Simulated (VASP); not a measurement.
These are r2SCAN meta-GGA, VASP's PBE PAW potentials (set 64) (plane waves; VASP) values and carry that method's errors.

VASP ran on this input.

**INCAR**
```
# general
SYSTEM  = K
PREC    = Accurate
ENCUT   = 400   # plane-wave cut-off (eV)
LREAL   = .FALSE.   # projection in real space or not
LASPH   = .TRUE.

# electronic loop
EDIFF   = 1E-6   # SCF stop (eV)
NELM    = 100
ALGO    = Normal
LMIXTAU = .TRUE.

# smearing
ISMEAR  = 1   # Methfessel-Paxton
SIGMA   = 0.1   # width (eV)

# functional
METAGGA = R2SCAN

# ions
IBRION  = 2   # conjugate gradients
NSW     = 60
ISIF    = 3
EDIFFG  = -0.01   # ionic stop

# output
LWAVE   = .FALSE.
LCHARG  = .FALSE.
```

File POSCAR:
```
K
1
   -2.6400000000     2.6400000000     2.6400000000
    2.6400000000    -2.6400000000     2.6400000000
    2.6400000000     2.6400000000    -2.6400000000
K
1
Direct
  0.0000000000   0.0000000000   0.0000000000
```

### KPOINTS
```
K-points
0
G
 9 9 9
0 0 0
```

POTCAR, in this order: K_sv (PBE.64 set). Program: vasp_std.

Output of the run:

### OUTCAR
```
 ion  position               nearest neighbor table
   1  0.000  0.000  0.000-
  LATTYP: Found a body centered cubic cell.
 ALAT       =     5.2800000000
 Subroutine PRICEL returns:
 Original cell was already a primitive cell.
 Subroutine GETGRP returns: Found 48 space group operations
The static configuration has the point symmetry O_h .
The dynamic configuration has the point symmetry O_h .
 Subroutine INISYM returns: Found 48 space group operations
 Subroutine IBZKPT returns following result:
 Found     35 irreducible k-points:

 Following reciprocal coordinates:
            Coordinates               Weight
  0.000000  0.000000  0.000000      1.000000
  0.111111  0.000000  0.000000     12.000000
  0.222222  0.000000  0.000000     12.000000
  0.333333  0.000000  0.000000     12.000000
  0.444444  0.000000  0.000000     12.000000
  0.111111  0.111111  0.000000     24.000000
  0.222222  0.111111  0.000000     48.000000
  0.333333  0.111111  0.000000     48.000000
  0.444444  0.111111  0.000000     24.000000
  0.222222  0.222222  0.000000     24.000000
  0.333333  0.222222  0.000000     48.000000
  0.333333  0.333333  0.000000      8.000000
  0.111111  0.111111  0.111111      8.000000
  0.222222  0.111111  0.111111     24.000000
  0.333333  0.111111  0.111111     24.000000
 -0.111111  0.111111  0.111111      6.000000
  0.222222  0.222222  0.111111     24.000000
  0.333333  0.222222  0.111111     24.000000
 -0.222222  0.222222  0.111111     24.000000
 -0.333333  0.333333  0.111111     24.000000
 -0.222222  0.333333  0.111111     24.000000
 -0.444444  0.444444  0.111111     24.000000
 -0.333333  0.444444  0.111111     48.000000
 -0.444444 -0.444444  0.111111     24.000000
 -0.333333 -0.444444  0.111111     24.000000
...
```

**OSZICAR**
```
       N       E                     dE             d eps       ncg     rms          rms(c)
DAV:   1     0.318796038674E+02    0.31880E+02   -0.33595E+03   560   0.723E+02
DAV:   2    -0.707492736799E+01   -0.38955E+02   -0.38887E+02   576   0.206E+02
DAV:   3    -0.836126689396E+01   -0.12863E+01   -0.12862E+01   984   0.316E+01
DAV:   4    -0.837346989586E+01   -0.12203E-01   -0.12198E-01   888   0.270E+00
DAV:   5    -0.837357856351E+01   -0.10867E-03   -0.10868E-03   992   0.175E-01    0.205E+00
DAV:   6    -0.653591282705E+01    0.18377E+01   -0.15197E+00   568   0.119E+01    0.103E+00
DAV:   7    -0.600245573334E+01    0.53346E+00   -0.26929E-01   688   0.483E+00    0.633E-01
DAV:   8    -0.632012048727E+01   -0.31766E+00   -0.20678E-01   576   0.378E+00    0.361E-01
DAV:   9    -0.590823457767E+01    0.41189E+00   -0.17053E-01   560   0.350E+00    0.592E-02
DAV:  10    -0.602791126331E+01   -0.11968E+00   -0.45682E-02   664   0.201E+00    0.754E-02
DAV:  11    -0.602785082769E+01    0.60436E-04   -0.13493E-03  1040   0.238E-01    0.893E-02
DAV:  12    -0.601944474205E+01    0.84061E-02   -0.78734E-03   584   0.131E+00    0.106E-01
DAV:  13    -0.597247130679E+01    0.46973E-01   -0.79101E-03   608   0.109E+00    0.168E-01
DAV:  14    -0.601072210222E+01   -0.38251E-01   -0.22066E-02   624   0.131E+00    0.209E-01
DAV:  15    -0.601285410820E+01   -0.21320E-02   -0.70357E-03   568   0.770E-01    0.186E-01
DAV:  16    -0.601458020966E+01   -0.17261E-02   -0.57228E-04   968   0.247E-01    0.171E-01
DAV:  17    -0.601493826034E+01   -0.35805E-03   -0.97739E-05   792   0.101E-01    0.155E-01
DAV:  18    -0.601416360274E+01    0.77466E-03   -0.64107E-04   576   0.245E-01    0.177E-01
DAV:  19    -0.601405665489E+01    0.10695E-03   -0.37170E-03   584   0.655E-01    0.162E-01
DAV:  20    -0.601378769960E+01    0.26896E-03   -0.69097E-04   744   0.340E-01    0.120E-01
DAV:  21    -0.601437481517E+01   -0.58712E-03   -0.28870E-04   664   0.174E-01    0.818E-02
DAV:  22    -0.601375140077E+01    0.62341E-03   -0.54828E-04   592   0.217E-01    0.580E-02
DAV:  23    -0.601379441680E+01   -0.43016E-04   -0.83152E-05   744   0.111E-01    0.383E-02
DAV:  24    -0.601367823603E+01    0.11618E-03   -0.18209E-04   600   0.116E-01    0.257E-02
DAV:  25    -0.601369065315E+01   -0.12417E-04   -0.79241E-05   640   0.735E-02    0.139E-02
DAV:  26    -0.601372606863E+01   -0.35415E-04   -0.13885E-05   712   0.457E-02    0.993E-03
DAV:  27    -0.601370063869E+01    0.25430E-04   -0.33323E-05   576   0.629E-02    0.818E-03
DAV:  28    -0.601368244067E+01    0.18198E-04   -0.10684E-05   592   0.244E-02    0.569E-03
DAV:  29    -0.601368273280E+01   -0.29214E-06   -0.39954E-06   576   0.247E-02
   1 F= -.60136827E+01 E0= -.60136004E+01  d E =-.601368E+01
       N       E                     dE             d eps       ncg     rms          rms(c)
DAV:   1    -0.601816582017E+01   -0.44834E-02   -0.12914E-01   560   0.465E+00    0.397E-01
DAV:   2    -0.601511648837E+01    0.30493E-02   -0.10850E-02   776   0.121E+00    0.188E-01
DAV:   3    -0.601366679759E+01    0.14497E-02   -0.58443E-03   560   0.101E+00    0.802E-02
DAV:   4    -0.601632730143E+01   -0.26605E-02   -0.54116E-03   560   0.885E-01    0.650E-02
DAV:   5    -0.601589781960E+01    0.42948E-03   -0.78040E-03   560   0.809E-01    0.217E-02
DAV:   6    -0.601433781195E+01    0.15600E-02   -0.14628E-03   560   0.429E-01    0.135E-02
DAV:   7    -0.601410089708E+01    0.23691E-03   -0.19261E-04   624   0.132E-01    0.777E-03
DAV:   8    -0.601410818605E+01   -0.72890E-05   -0.22034E-05   744   0.664E-02    0.513E-03
DAV:   9    -0.601410727861E+01    0.90744E-06   -0.41572E-06   640   0.241E-02
   2 F= -.60141073E+01 E0= -.60140257E+01  d E =-.424546E-03
       N       E                     dE             d eps       ncg     rms          rms(c)
DAV:   1    -0.605027895985E+01   -0.36171E-01   -0.11453E+00   560   0.138E+01    0.122E+00
DAV:   2    -0.602387234978E+01    0.26407E-01   -0.96040E-02   776   0.356E+00    0.568E-01
DAV:   3    -0.601419793954E+01    0.96744E-02   -0.36082E-02   560   0.222E+00    0.258E-01
DAV:   4    -0.602216066251E+01   -0.79627E-02   -0.15386E-02   576   0.135E+00    0.187E-01
DAV:   5    -0.595458553402E+01    0.67575E-01   -0.16052E-02   576   0.142E+00    0.600E-02
DAV:   6    -0.601342537461E+01   -0.58840E-01   -0.34899E-02   568   0.132E+00    0.443E-02
DAV:   7    -0.601873317611E+01   -0.53078E-02   -0.92465E-03   560   0.102E+00    0.241E-02
DAV:   8    -0.601707481069E+01    0.16584E-02   -0.24346E-04   592   0.182E-01    0.257E-02
DAV:   9    -0.601493646137E+01    0.21383E-02   -0.27579E-03   560   0.398E-01    0.118E-02
DAV:  10    -0.601459821959E+01    0.33824E-03   -0.39203E-04   560   0.190E-01    0.120E-02
DAV:  11    -0.601461992313E+01   -0.21704E-04   -0.30301E-05   776   0.728E-02    0.119E-02
DAV:  12    -0.601461085204E+01    0.90711E-05   -0.39761E-06   744   0.182E-02    0.135E-02
DAV:  13    -0.601461583622E+01   -0.49842E-05   -0.13130E-05   592   0.532E-02    0.644E-03
DAV:  14    -0.601461645240E+01   -0.61618E-06   -0.13495E-06   800   0.152E-02
   3 F= -.60146165E+01 E0= -.60145380E+01  d E =-.933720E-03
```

### OUTCAR
```
------------------------ aborting loop because EDIFF is reached ----------------------------------------
  FORCE on cell =-STRESS in cart. coord.  units (eV):
  Direction    XX          YY          ZZ          XY          YZ          ZX
  --------------------------------------------------------------------------------------
  Total        0.0014399      0.0014399      0.0014399      0.0000000     -0.0000000      0.0000000
  in kB        0.0303011      0.0303011      0.0303011      0.0000000     -0.0000000      0.0000000
  external PRESSURE =       0.0303011 kB  Pullay stress =       0.0000000 kB
  volume of cell :       76.14
      direct lattice vectors                 reciprocal lattice vectors
    -2.669998625  2.669998625  2.669998625     0.000000000  0.187266014  0.187266014
     2.669998625 -2.669998625  2.669998625     0.187266014  0.000000000  0.187266014
     2.669998625  2.669998625 -2.669998625     0.187266014  0.187266014  0.000000000
 POSITION                                       TOTAL-FORCE (eV/Angst)
 -----------------------------------------------------------------------------------
      0.00000      0.00000     -0.00000        -0.000000      0.000000     -0.000000
 -----------------------------------------------------------------------------------
    total drift:                                0.000000     -0.000000      0.000000
  FREE ENERGIE OF THE ION-ELECTRON SYSTEM (eV)
  ---------------------------------------------------
  free  energy   TOTEN  =        -6.0146164524 eV

  energy  without entropy=       -6.0143811311  energy(sigma->0) =       -6.01453801

 reached required accuracy - stopping structural energy minimisation
```
(Selected blocks of OUTCAR.)

**CONTCAR**
```
K
   1.00000000000000
    -2.6699986251755754    2.6699986251755754    2.6699986251755754
     2.6699986251755754   -2.6699986251755754    2.6699986251755754
     2.6699986251755754    2.6699986251755754   -2.6699986251755754
  K
     1
Direct
     0.0000000000000000    0.0000000000000000    0.0000000000000000
```

File OUTCAR:
```
 val. band max:       -0.2129856088   @ k =  -0.3333   0.4444   0.1111

 cond. band min:      -0.0816239600   @ k =   0.4444   0.0000   0.0000


 Fermi energy:        -0.1559244868

 k-point     1 :       0.0000    0.0000    0.0000
  band No.  band energies     occupation
      1     -33.8160      2.00000
      2     -16.4885      2.00000
      3     -16.4885      2.00000
      4     -16.4884      2.00000
      5      -2.3996      2.00000
      6       4.5812      0.00000
      7       4.5814      0.00000
      8       4.5814      0.00000

 k-point     2 :       0.1111    0.0000    0.0000
  band No.  band energies     occupation
      1     -33.8156      2.00000
      2     -16.4957      2.00000
      3     -16.4908      2.00000
      4     -16.4884      2.00000
      5      -2.2405      2.00000
      6       4.2824      0.00000
      7       4.3658      0.00000
      8       4.7048      0.00000

 k-point     3 :       0.2222    0.0000    0.0000
  band No.  band energies     occupation
      1     -33.8145      2.00000
      2     -16.5142      2.00000
      3     -16.4969      2.00000
      4     -16.4884      2.00000
      5      -1.7750      2.00000
      6       3.3178      0.00000
      7       3.9393      0.00000
      8       5.0695      0.00000

 k-point     4 :       0.3333    0.0000    0.0000
  band No.  band energies     occupation
      1     -33.8132      2.00000
      2     -16.5348      2.00000
      3     -16.5038      2.00000
      4     -16.4884      2.00000
      5      -1.0367      2.00000
      6       2.1715      0.00000
      7       3.5681      0.00000
      8       5.3733      0.00000

 k-point     5 :       0.4444    0.0000    0.0000
  band No.  band energies     occupation
      1     -33.8124      2.00000
      2     -16.5482      2.00000
      3     -16.5083      2.00000
      4     -16.4884      2.00000
      5      -0.0816      0.05201
      6       1.0164     -0.00000
      7       3.3644      0.00000
...
```

Energy and stress use the plane-wave basis of the starting cell.

The crystal is elemental K in the bcc structure, a metal: the space between the printed "val. band max" and "cond. band min" comes from the finite k-mesh and isn't a band gap. This run relaxes it. Symmetry was kept, so distortions that lower it aren't found.
